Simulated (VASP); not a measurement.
# LuP (P4/nmm) in VASP: notebook

Runs on LuP. Level: PBEsol. Tasks: relaxation of cell and atoms, relaxation of shape and atoms at fixed volume.

Everything below comes from runs of VASP 6.6.1. Logs are shortened: lines on timing, memory, paths and dates and some standing lists are left out, and cuts for length are marked.

## Step 1: The cell of the first run

The structure is tetragonal, space group P4/nmm (No. 129). The conventional cell has a = 4.554 Å, b = 4.554 Å, c = 5.739 Å, α = 90.00°, β = 90.00°, γ = 90.00°. Lu (site symmetry 4mm) has 4 P at 2.65 Å within 3.5 Å. P (site symmetry -4m2) has 4 Lu at 2.65 Å and 4 P at 3.22 Å within 3.5 Å.

## Step 2: Relaxation of cell and atoms, PBEsol

File INCAR:

```
SYSTEM = LuP
ALGO = Normal
EDIFF = 1E-7
EDIFFG = -0.01
ENCUT = 600
GGA = PS
IBRION = 2
ISIF = 3
ISMEAR = 0
LASPH = .TRUE.
LCHARG = .FALSE.
LREAL = .FALSE.
LWAVE = .FALSE.
NELM = 100
NSW = 80
PREC = Accurate
SIGMA = 0.05
```

File KPOINTS:

```
k-points
0
G
  8 8 6
  0 0 0
```

File POSCAR:

```
LuP
1.0
    4.5541625504      0.0000000000      0.0000000000
    0.0000000000      4.5541625504      0.0000000000
    0.0000000000      0.0000000000      5.7386238963
Lu P
2 2
Direct
    0.5000000000      0.0000000000      0.2368000000
    0.0000000000      0.5000000000      0.7632000000
    0.0000000000      0.0000000000      0.0000000000
    0.5000000000      0.5000000000      0.0000000000
```

Potentials or basis: VASP PAW PBE potentials, release 64 (Lu, P).

Launch:

```bash
> cat potpaw_PBE.64/Lu/POTCAR potpaw_PBE.64/P/POTCAR > POTCAR
> mpirun -np 1 vasp_std > vasp.out
```

OUTCAR:

```text
SYSTEM = LuP
   EDIFF = 1E-7
   EDIFFG = -0.01
   ENCUT = 600
   GGA = PS
   IBRION = 2
   ISIF = 3
   ISMEAR = 0
   LASPH = .TRUE.
   LREAL = .FALSE.
   NELM = 100
   NSW = 80
   PREC = Accurate

 ion  position               nearest neighbor table
   1  0.500  0.000  0.237-   3 2.65   4 2.65   4 2.65   3 2.65
   2  0.000  0.500  0.763-   3 2.65   4 2.65   3 2.65   4 2.65
   3  0.000  0.000  0.000-   1 2.65   2 2.65   2 2.65   1 2.65
   4  0.500  0.500  0.000-   1 2.65   2 2.65   1 2.65   2 2.65

  LATTYP: Found a simple tetragonal cell.
 ALAT       =     4.5541625504
 C/A-ratio  =     1.2600832387

  Lattice vectors:

 A1 = (   4.5541625504,   0.0000000000,   0.0000000000)
 A2 = (   0.0000000000,   4.5541625504,   0.0000000000)
 A3 = (   0.0000000000,   0.0000000000,   5.7386238963)

Analysis of symmetry for initial positions (statically):
=====================================================================
 Subroutine PRICEL returns:
 Original cell was already a primitive cell.

 Routine SETGRP: Setting up the symmetry group for a
 simple tetragonal supercell.

 Subroutine GETGRP returns: Found 16 space group operations
 (whereof  8 operations were pure point group operations)
 out of a pool of 16 trial point group operations.

The static configuration has the point symmetry D_2d.
 The point group associated with its full space group is D_4h.

Analysis of symmetry for dynamics (positions and initial velocities):
=====================================================================
 Subroutine PRICEL returns:
 Original cell was already a primitive cell.

 Routine SETGRP: Setting up the symmetry group for a
 simple tetragonal supercell.

 Subroutine GETGRP returns: Found 16 space group operations
 (whereof  8 operations were pure point group operations)
 out of a pool of 16 trial point group operations.

The dynamic configuration has the point symmetry D_2d.
 The point group associated with its full space group is D_4h.

 Subroutine INISYM returns: Found 16 space group operations
 (whereof  8 operations are pure point group operations),
 and found     1 'primitive' translations

----------------------------------------------------------------------------------------

                                     Primitive cell

  volume of cell :     119.0213

  direct lattice vectors                    reciprocal lattice vectors
     4.554162550  0.000000000  0.000000000     0.219579338  0.000000000  0.000000000
     0.000000000  4.554162550  0.000000000     0.000000000  0.219579338  0.000000000
     0.000000000  0.000000000  5.738623896     0.000000000  0.000000000  0.174257804

  length of vectors
     4.554162550  4.554162550  5.738623896     0.219579338  0.219579338  0.174257804

  position of ions in fractional coordinates (direct lattice)
     0.500000000  0.000000000  0.236800000
     0.000000000  0.500000000  0.763200000
     0.000000000  0.000000000  0.000000000
     0.500000000  0.500000000  0.000000000

  ion indices of the primitive-cell ions
   primitive index   ion index
                 1           1
                 2           2
                 3           3
                 4           4

----------------------------------------------------------------------------------------

 KPOINTS: k-points

Automatic generation of k-mesh.
 Grid dimensions read from file:
 generate k-points for:    8    8    6

 Generating k-lattice:

  Cartesian coordinates                     Fractional coordinates (reciprocal lattice)
     0.027447417  0.000000000  0.000000000     0.125000000  0.000000000  0.000000000
     0.000000000  0.027447417  0.000000000     0.000000000  0.125000000  0.000000000
     0.000000000  0.000000000  0.029042967     0.000000000  0.000000000  0.166666667

  Length of vectors
     0.027447417  0.027447417  0.029042967

  Shift w.r.t. Gamma in fractional coordinates (k-lattice)
     0.000000000  0.000000000  0.000000000

 Subroutine IBZKPT returns following result:
 ===========================================

 Found     60 irreducible k-points:

 Following reciprocal coordinates:
            Coordinates               Weight
  0.000000  0.000000  0.000000      1.000000
  0.125000  0.000000  0.000000      4.000000
  0.250000  0.000000  0.000000      4.000000
  0.375000  0.000000  0.000000      4.000000
  0.500000  0.000000  0.000000      2.000000
  0.125000  0.125000  0.000000      4.000000
[... 16 lines left out ...]
  0.375000  0.125000  0.166667     16.000000
  0.500000  0.125000  0.166667      8.000000
 [... further k-points ...]
   k-points           NKPTS =     60   k-points in BZ     NKDIM =     60   number of bands    NBANDS=     36
   number of dos      NEDOS =    301   number of ions     NIONS =      4
   total plane-waves  NPLWV =  62208
   dimension x,y,z NGX =    36 NGY =   36 NGZ =   48
   dimension x,y,z NGXF=    72 NGYF=   72 NGZF=   96
   ions per type =               2   2
   NGX,Y,Z   is equivalent  to a cutoff of  13.14, 13.14, 13.91 a.u.
   NGXF,Y,Z  is equivalent  to a cutoff of  26.28, 26.28, 27.81 a.u.
 SYSTEM =  LuP
   PREC   = accura    normal or accurate (medium, high low for compatibility)
   ISTART =      0    job   : 0-new  1-cont  2-samecut
   ICHARG =      2    charge: 1-file 2-atom 10-const
   ISPIN  =      1    spin polarized calculation?
   LNONCOLLINEAR =      F non collinear calculations
   LSORBIT =      F    spin-orbit coupling
   LASPH  =      T    aspherical Exc in radial PAW
   ENCUT  =  600.0 eV  44.10 Ry    6.64 a.u.   9.10  9.10 11.46*2*pi/ulx,y,z
   NELM   =    100;   NELMIN=  2; NELMDL= -5     # of ELM steps
   EDIFF  = 0.1E-06   stopping-criterion for ELM
   LREAL  =      F    real-space projection
   EDIFFG = -.1E-01   stopping-criterion for IOM
   NSW    =     80    number of steps for IOM
   IBRION =      2    ionic relax: 0-MD 1-quasi-New 2-CG
   NFREE  =      1    steps in history (QN), initial steepest desc. (CG)
   ISIF   =      3    stress and relaxation
   ISYM   =      2    0-nonsym 1-usesym 2-fastsym
   POTIM  = 0.5000    time-step for ionic-motion
   TEBEG  =    0.0;   TEEND  =   0.0 temperature during run
   PSTRESS=    0.0 pullay stress
   NELECT =      60.0000    total number of electrons
   NUPDOWN=      -1.0000    fix difference up-down
   EMIN   =  10.00;   EMAX   =-10.00  energy-range for DOS
   EFERMI =   0.00;   METHOD = LEGACY
   ISMEAR =     0;   SIGMA  =   0.05  broadening in eV -4-tet -1-fermi 0-gaus
   EFERMI_NEDOS =   21; number of points for ismear=-14 and -15
   IALGO  =     38    algorithm
   IMIX   =      4    mixing-type and parameters
     AMIX     =   0.40;   BMIX     =  1.00
     AMIX_MAG =   1.60;   BMIX_MAG =  1.00
  volume/ion in A,a.u.               =      29.76       200.80
  Fermi-wavevector in a.u.,A,eV,Ry     =   1.302918  2.462157 23.097175  1.697594
  Thomas-Fermi vector in A             =   2.433954
   LORBIT       =      0    0 simple, 1 ext, 2 COOP (PROOUT), +10 PAW based schemes
   GGA     = PS    functional components
   LHFCALC =     F    Hartree Fock is set to
   AEXX    =    0.0000 exact exchange contribution
   IVDW    =     0    specifies the selected vdW correction
   LEPSILON=     F    determine dielectric tensor
   LRPA    =     F    only Hartree local field effects (RPA)
 conjugate gradient relaxation of ions
 non-spin polarized calculation
 Gauss-broadening in eV      SIGMA  =   0.05
  energy-cutoff  :      600.00
  volume of cell :      119.02
 maximum number of plane-waves:      4002
   NGX = 19   NGY = 19   NGZ = 23

--------------------------------------- Ionic step        1  -------------------------------------------

 number of electron      60.0000016 magnetization

 Free energy of the ion-electron system (eV)
  ---------------------------------------------------
  ext. energy  EPLUGINS =         0.00000000
  ---------------------------------------------------
  free energy    TOTEN  =       -22.56563446 eV

  energy without entropy =      -22.55963081  energy(sigma->0) =      -22.56263263

------------------------ aborting loop because EDIFF is reached ----------------------------------------

  FORCE on cell =-STRESS in cart. coord.  units (eV):
  Direction    XX          YY          ZZ          XY          YZ          ZX
  --------------------------------------------------------------------------------------
  -------------------------------------------------------------------------------------
  Total        0.3656558      0.3656558     -3.7448949      0.0000000      0.0000000      0.0000000
  in kB        4.9221881      4.9221881    -50.4110094      0.0000000      0.0000000      0.0000000
  external PRESSURE =     -13.5222110 kB  Pullay stress =       0.0000000 kB
[... 61 lines left out ...]
  energy  without entropy=      -22.7781301757  energy(sigma->0) =      -22.78037311

--------------------------------------- Ionic step        3  -------------------------------------------

 number of electron      60.0000020 magnetization

 E-fermi :   3.1229     XC(G=0):  -9.6505

 val. band max:        3.1221921860   @ k =   0.1250   0.1250   0.1667
 cond. band min:       3.1368701388   @ k =   0.3750   0.1250   0.0000
 fundamental gap:      0.0146779529
 Fermi energy:         3.1229354027

 k-point     1 :       0.0000    0.0000    0.0000
  band No.  band energies     occupation
      1     -53.2370      2.00000
      2     -53.2328      2.00000
      3     -24.1606      2.00000
      4     -24.0830      2.00000
      5     -23.9369      2.00000
      6     -23.9369      2.00000
[... 925 lines left out ...]
     35       6.1557      0.00000
     36       6.1557      0.00000

 [... further k-points ...]

------------------------ aborting loop because EDIFF is reached ----------------------------------------

  FORCE on cell =-STRESS in cart. coord.  units (eV):
  Direction    XX          YY          ZZ          XY          YZ          ZX
  --------------------------------------------------------------------------------------
  -------------------------------------------------------------------------------------
  Total        6.2943461      6.2943461     -3.4555425      0.0000000      0.0000000      0.0000000
  in kB       94.5025463     94.5025463    -51.8810948      0.0000000      0.0000000      0.0000000
  external PRESSURE =      45.7079993 kB  Pullay stress =       0.0000000 kB
[... 19 lines left out ...]
  FREE ENERGIE OF THE ION-ELECTRON SYSTEM (eV)
  ---------------------------------------------------
  free  energy   TOTEN  =       -23.1836788809 eV

  energy  without entropy=      -23.1798716957  energy(sigma->0) =      -23.18177529

[... ionic steps 4 to 29 ...]

--------------------------------------- Ionic step       30  -------------------------------------------

 number of electron      60.0000034 magnetization

------------------------ aborting loop because EDIFF is reached ----------------------------------------

  FORCE on cell =-STRESS in cart. coord.  units (eV):
  Direction    XX          YY          ZZ          XY          YZ          ZX
  --------------------------------------------------------------------------------------
  -------------------------------------------------------------------------------------
  Total        0.0542461      0.0542461      0.0797581      0.0000000      0.0000000      0.0000000
  in kB        1.1437790      1.1437790      1.6816980      0.0000000      0.0000000      0.0000000
  external PRESSURE =       1.3230853 kB  Pullay stress =       0.0000000 kB
[... 61 lines left out ...]
  energy  without entropy=      -25.6473466812  energy(sigma->0) =      -25.64907949

--------------------------------------- Ionic step       32  -------------------------------------------

 number of electron      60.0000034 magnetization

 Free energy of the ion-electron system (eV)
  ---------------------------------------------------
  ext. energy  EPLUGINS =         0.00000000
  ---------------------------------------------------
  free energy    TOTEN  =       -25.65089250 eV

  energy without entropy =      -25.64743372  energy(sigma->0) =      -25.64916311

 E-fermi :   5.4426     XC(G=0): -11.6860

 val. band max:        5.4239155933   @ k =   0.3750   0.2500   0.0000
 cond. band min:       5.4660648213   @ k =   0.5000   0.3750   0.5000
 fundamental gap:      0.0421492280
 Fermi energy:         5.4425603641

 k-point     1 :       0.0000    0.0000    0.0000
  band No.  band energies     occupation
      1     -50.7351      2.00000
      2     -50.7171      2.00000
      3     -21.5728      2.00000
      4     -21.5728      2.00000
      5     -21.3420      2.00000
      6     -21.3420      2.00000
[... 925 lines left out ...]
     35      10.0926      0.00000
     36      10.0926      0.00000

 [... further k-points ...]

------------------------ aborting loop because EDIFF is reached ----------------------------------------

  FORCE on cell =-STRESS in cart. coord.  units (eV):
  Direction    XX          YY          ZZ          XY          YZ          ZX
  --------------------------------------------------------------------------------------
  -------------------------------------------------------------------------------------
  Total       -0.0216739     -0.0216739     -0.0030299      0.0000000      0.0000000      0.0000000
  in kB       -0.4559208     -0.4559208     -0.0637349      0.0000000      0.0000000      0.0000000
  external PRESSURE =      -0.3251922 kB  Pullay stress =       0.0000000 kB
[... 19 lines left out ...]
  FREE ENERGIE OF THE ION-ELECTRON SYSTEM (eV)
  ---------------------------------------------------
  free  energy   TOTEN  =       -25.6508925026 eV

  energy  without entropy=      -25.6474337165  energy(sigma->0) =      -25.64916311

 reached required accuracy - stopping structural energy minimisation
```

Run time: 2.2 h. Hardware: 1 thread of Intel Xeon Platinum 8259CL at 2.50GHz (Skylake/Cascade Lake), shared host; peak memory 0.46 GiB.

What came out:

```yaml
Free_energy: -25.6509 eV
Relaxed_volume: 19.04 Å³/atom
Relaxed_cell: a = 4.861 Å, b = 4.861 Å, c = 3.224 Å, α = 90.00°, β = 90.00°, γ = 90.00°
Space_group_after_relaxing_to_0.1_Å: P4/nmm (No. 129)
Pressure_after_relaxing: 0.0 GPa
Largest_force_after_relaxing: 0.008 eV/Å
Band_gap_on_the_k_mesh: zero (bands 30 and 31 overlap by 0.70 eV)
```

Forces in eV/Å, atoms in the order of the input:
```
Lu   0.000  0.000 -0.008
Lu   0.000  0.000  0.008
P    0.000  0.000  0.000
P    0.000  0.000  0.000
```

Final structure:
```
CELL_PARAMETERS angstrom
4.86066 0.00000 0.00000
0.00000 4.86066 0.00000
0.00000 0.00000 3.22379
ATOMIC_POSITIONS crystal
Lu 0.50000 0.00000 0.39679
Lu 0.00000 0.50000 0.60321
P 0.00000 0.00000 0.00000
P 0.50000 0.50000 0.00000
```

Caveat: the volume moved by over 15 % at a fixed basis, so the end points are rough; the PAW data sets were made with another functional, which shifts forces and pressure a little; spin-orbit coupling is left out, which moves the levels of the heavy elements.

(Part 1 of 2 ends here.)
